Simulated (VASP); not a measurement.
A VASP calculation is set up with these files.

**INCAR**
```
SYSTEM = Ca
PREC = Accurate
ENCUT = 400
EDIFF = 1E-6
NELM = 100
ALGO = Normal
LREAL = .FALSE.
LASPH = .TRUE.
ISMEAR = 1
SIGMA = 0.1
GGA = PE
LWAVE = .FALSE.
LCHARG = .FALSE.
ISIF = 2
```

KPOINTS:
```
Automatic mesh
0
Monkhorst-Pack
8 7 4
0 0 0
```

File POSCAR:
```
Ca
1
    0.0000000000     2.8458000000     2.8458000000
    2.8458000000     0.0000000000     2.8458000000
    2.8458000000     2.8458000000     0.0000000000
Ca
1
Direct
  0.0000000000   0.0000000000   0.0000000000
```

POTCAR, in this order: Ca_sv (PBE.64 set). Program: vasp_std.

Q: One choice in this input is risky. Which, and does it do harm here?

A: The risk: the mesh has unequal divisions along equivalent axes and breaks the lattice's symmetry. Here it does little harm: the run (PBE GGA, plane waves, VASP's PBE PAW potentials (set 64)) converges to -1.9095 eV and -1.37 GPa, against -1.9116 eV and -1.36 GPa with a Γ-centred 8 8 8 mesh. The small shift in energy still matters where energy differences of a few meV are compared.
**OSZICAR**
```
       N       E                     dE             d eps       ncg     rms          rms(c)
DAV:   1     0.527571699666E+02    0.52757E+02   -0.44817E+03  2024   0.815E+02
DAV:   2    -0.847556943361E+00   -0.53605E+02   -0.53370E+02  2091   0.209E+02
DAV:   3    -0.187537442572E+01   -0.10278E+01   -0.10173E+01  3202   0.298E+01
DAV:   4    -0.191329976424E+01   -0.37925E-01   -0.37910E-01  3022   0.441E+00
DAV:   5    -0.191422604849E+01   -0.92628E-03   -0.92598E-03  3312   0.423E-01    0.228E+00
DAV:   6    -0.191012844270E+01    0.40976E-02   -0.11284E-02  2695   0.132E+00    0.139E+00
DAV:   7    -0.190995589063E+01    0.17255E-03   -0.16797E-02  2645   0.177E+00    0.100E-01
DAV:   8    -0.190954808554E+01    0.40781E-03   -0.20826E-03  2574   0.474E-01    0.213E-02
DAV:   9    -0.190956398306E+01   -0.15898E-04   -0.13491E-04  3065   0.855E-02    0.543E-03
DAV:  10    -0.190956436354E+01   -0.38048E-06   -0.93451E-06  3019   0.344E-02
   1 F= -.19095644E+01 E0= -.19094852E+01  d E =-.237626E-03
```

The compound is Ca in the fcc structure. The cell was not relaxed at this level.
